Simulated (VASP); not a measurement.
The input files of a VASP run:

### INCAR
```
SYSTEM  =  TiZn3
PREC  =  Accurate; ENCUT  =  400; LREAL  =  .False.
LASPH  =  .True.
EDIFF  =  1E-6; NELM  =  100; ALGO  =  Normal
LMAXMIX  =  4
ISMEAR  =  1; SIGMA  =  0.1
GGA  =  PE; GGA_COMPAT  =  .False.
MAGMOM  =  12*0; LSORBIT  =  .True.
ISIF  =  2
LWAVE  =  .False.; LCHARG  =  .False.
```

**POSCAR**
```
TiZn3
1
    3.8808300000     0.0000000000     0.0000000000
    0.0000000000     3.8808300000     0.0000000000
    0.0000000000     0.0000000000     3.8808300000
Ti Zn
1 3
Direct
  0.0000000000   0.0000000000   0.0000000000
  0.0000000000   0.5000000000   0.5000000000
  0.5000000000   0.0000000000   0.5000000000
  0.5000000000   0.5000000000   0.0000000000
```

KPOINTS:
```
Automatic mesh
0
Gamma
6 6 6
0 0 0
```

POTCAR, in this order: Ti_sv Zn (PBE.64 set). Program: vasp_ncl.

Problem. Write an equivalent input for Quantum ESPRESSO's pw.x.

Solution. One equivalent input (not run):
```
&CONTROL
  calculation = 'scf'
  pseudo_dir = './pseudo'
  outdir = './out'
  tprnfor = .true.
  tstress = .true.
/
&SYSTEM
  ibrav = 0
  nat = 4
  ntyp = 2
  ecutwfc = 84
  occupations = 'smearing'
  smearing = 'methfessel-paxton'
  degauss = 0.00735
  input_dft = 'pbe'
  noncolin = .true.
  lspinorb = .true.
/
&ELECTRONS
  conv_thr = 7.3e-08
  electron_maxstep = 100
/
ATOMIC_SPECIES
  Ti 47.867 Ti.upf
  Zn 65.380 Zn.upf
CELL_PARAMETERS angstrom
     3.8808300    0.0000000    0.0000000
     0.0000000    3.8808300    0.0000000
     0.0000000    0.0000000    3.8808300
ATOMIC_POSITIONS crystal
  Ti   0.0000000  0.0000000  0.0000000
  Zn   0.0000000  0.5000000  0.5000000
  Zn   0.5000000  0.0000000  0.5000000
  Zn   0.5000000  0.5000000  0.0000000
K_POINTS automatic
  6 6 6 0 0 0
```
Limits of the translation: the potentials are each code's own (VASP's PAW set, PseudoDojo norm-conserving files, fully relativistic, in pw.x), so ENCUT and ecutwfc are chosen apart and not converted; conv_thr bounds pw.x's estimated SCF error, while EDIFF bounds the energy change between steps.

The structure comes from a computed database's TiZn3 entry (Pm-3m); how it stands against other phases isn't given here. The cell was not relaxed at this level.
